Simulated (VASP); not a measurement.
Output of a VASP run:

OSZICAR:
```
       N       E                     dE             d eps       ncg     rms          rms(c)
DAV:   1     0.146500476007E+03    0.14650E+03   -0.10715E+04  2184   0.147E+03
DAV:   2    -0.200146380133E+02   -0.16652E+03   -0.16291E+03  2559   0.412E+02
DAV:   3    -0.250536777864E+02   -0.50390E+01   -0.49431E+01  2514   0.705E+01
DAV:   4    -0.250960912993E+02   -0.42414E-01   -0.42345E-01  2539   0.588E+00
DAV:   5    -0.250963372701E+02   -0.24597E-03   -0.24597E-03  2367   0.430E-01    0.338E+01
DAV:   6    -0.221215974868E+02    0.29747E+01   -0.18408E+01  2449   0.412E+01    0.788E+00
DAV:   7    -0.218309336220E+02    0.29066E+00   -0.16821E+00  2394   0.130E+01    0.943E+00
DAV:   8    -0.218064246421E+02    0.24509E-01   -0.27612E-01  2424   0.533E+00    0.420E+00
DAV:   9    -0.217919532916E+02    0.14471E-01   -0.22367E-02  2384   0.165E+00    0.916E-01
DAV:  10    -0.217904516464E+02    0.15016E-02   -0.46405E-03  2539   0.715E-01    0.195E-01
DAV:  11    -0.217904033562E+02    0.48290E-04   -0.76488E-05  2574   0.900E-02    0.367E-02
DAV:  12    -0.217903974965E+02    0.58597E-05   -0.16493E-05  2564   0.363E-02    0.827E-03
DAV:  13    -0.217903973282E+02    0.16828E-06   -0.60265E-07  1102   0.952E-03
   1 F= -.21790397E+02 E0= -.21790332E+02  d E =-.217904E+02
       N       E                     dE             d eps       ncg     rms          rms(c)
DAV:   1    -0.217915673835E+02   -0.11699E-02   -0.34382E-02  2254   0.248E+00    0.472E-01
DAV:   2    -0.217904844980E+02    0.10829E-02   -0.36612E-03  2244   0.761E-01    0.960E-02
DAV:   3    -0.217903489233E+02    0.13557E-03   -0.49494E-04  2539   0.184E-01    0.454E-02
DAV:   4    -0.217903361255E+02    0.12798E-04   -0.11039E-04  2429   0.133E-01    0.299E-02
DAV:   5    -0.217903395042E+02   -0.33787E-05   -0.25794E-06  2271   0.195E-02    0.928E-03
DAV:   6    -0.217903398896E+02   -0.38533E-06   -0.15703E-06  1777   0.114E-02
   2 F= -.21790340E+02 E0= -.21790273E+02  d E =0.574387E-04
       N       E                     dE             d eps       ncg     rms          rms(c)
DAV:   1    -0.217910108985E+02   -0.67139E-03   -0.16819E-02  2254   0.174E+00    0.327E-01
DAV:   2    -0.217904819205E+02    0.52898E-03   -0.18061E-03  2244   0.533E-01    0.680E-02
DAV:   3    -0.217904149515E+02    0.66969E-04   -0.24538E-04  2514   0.129E-01    0.328E-02
DAV:   4    -0.217904086484E+02    0.63031E-05   -0.55385E-05  2439   0.938E-02    0.205E-02
DAV:   5    -0.217904101962E+02   -0.15477E-05   -0.11482E-06  1442   0.131E-02    0.800E-03
DAV:   6    -0.217904105030E+02   -0.30686E-06   -0.74726E-07  1120   0.842E-03
   3 F= -.21790411E+02 E0= -.21790344E+02  d E =-.131748E-04
```

OUTCAR:
```
------------------------ aborting loop because EDIFF is reached ----------------------------------------
  FORCE on cell =-STRESS in cart. coord.  units (eV):
  Direction    XX          YY          ZZ          XY          YZ          ZX
  --------------------------------------------------------------------------------------
  Total       -0.0001756     -0.0001756     -0.0001756      0.0000000     -0.0000000      0.0000000
  in kB       -0.0144275     -0.0144275     -0.0144275      0.0000000     -0.0000000      0.0000000
  external PRESSURE =      -0.0144275 kB  Pullay stress =       0.0000000 kB
  volume of cell :       19.50
      direct lattice vectors                 reciprocal lattice vectors
     0.000000000  2.136335239  2.136335239    -0.234045664  0.234045664  0.234045664
     2.136335239 -0.000000000  2.136335239     0.234045664 -0.234045664  0.234045664
     2.136335239  2.136335239 -0.000000000     0.234045664  0.234045664 -0.234045664
  FREE ENERGIE OF THE ION-ELECTRON SYSTEM (eV)
  ---------------------------------------------------
  free  energy   TOTEN  =       -21.7904105030 eV

  energy  without entropy=      -21.7902119076  energy(sigma->0) =      -21.79034430

 reached required accuracy - stopping structural energy minimisation
```
(Selected blocks of OUTCAR.)

### POSCAR
```
MoN
1
    0.0000000000     2.1368726170     2.1368726170
    2.1368726170     0.0000000000     2.1368726170
    2.1368726170     2.1368726170    -0.0000000000
Mo N
1 1
Direct
  0.0000000000   0.0000000000   0.0000000000
  0.5000000000   0.5000000000   0.5000000000
```

Question: Write an INCAR and KPOINTS that could have produced this output.

Answer: Several could match; the one computed here: the input of the run itself, LDA (Ceperley-Alder, Perdew-Zunger), plane waves, VASP's LDA PAW potentials (set 64).

### INCAR
```
# general
SYSTEM  = MoN
PREC    = Accurate
ENCUT   = 520   # plane-wave cut-off (eV)
LREAL   = .FALSE.   # projection in real space or not
LASPH   = .TRUE.

# electronic loop
EDIFF   = 1E-6   # SCF stop (eV)
NELM    = 100   # most electronic steps
ALGO    = Normal
LMAXMIX = 4

# smearing
ISMEAR  = 1
SIGMA   = 0.1   # width (eV)

# ions
IBRION  = 2   # conjugate gradients
NSW     = 60   # most ionic steps
ISIF    = 3
EDIFFG  = -0.01   # ionic stop

# output
LWAVE   = .FALSE.
LCHARG  = .FALSE.
```

### KPOINTS
```
Automatic mesh
0
Gamma
13 13 13
0 0 0
```

POTCAR, in this order: Mo_sv N (LDA.64 set). Program: vasp_std.

The structure was generated: MoN was put into the rock salt type (Fm-3m), which need not be its known phase. This run relaxes it. Symmetry was kept, so distortions that lower it aren't found. The start is the result of an earlier pass. The electron count is odd and the run is not spin-polarised, which forces a metal. VASP warned that the highest band is occupied, so more bands are needed.
